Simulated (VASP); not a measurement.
The cell holds one Bi2Te3 (tetradymite) monolayer, with vacuum along c. Ionisation potential and electron affinity count from the cell's own band edges, surface states included.

Given:

```xyz
5
Lattice="4.3493 0.0000 0.0000 -2.1747 3.7666 0.0000 0.0000 0.0000 23.7415" Properties=species:S:1:pos:R:3 pbc="T T T"
Bi     0.0000     2.5111     9.8337
Bi     4.3493     0.0000    13.9078
Te     0.0000     0.0000     8.1201
Te     2.1747     1.2555    11.8707
Te     0.0000     2.5111    15.6214
```

Method: PBEsol GGA, VASP's PBE PAW potentials (set 64) (plane waves; VASP 6.6.1). Settings: 400 eV cut-off, 12×12×1 Γ-centred mesh, Gaussian smearing of 0.050 eV, potentials Bi_d Te, no spin–orbit coupling, no dispersion correction.

Problem. Predict its energy to cut it from the bulk, per area, ionisation potential, electron affinity.

Solution. 
```
Property                                       Result
----------------------------------------  -----------
energy to cut it from the bulk, per area  10.8 meV/Å²
ionisation potential                          5.43 eV
electron affinity                             4.47 eV
```

The cell is a sheet with vacuum, built from Bi2Te3 (tetradymite). Spin–orbit coupling is strong in Bi and Te and would shift both band edges noticeably. The layers are held together largely by dispersion, which PBEsol doesn't properly describe, so the energy to cut the sheet from the bulk is only rough.
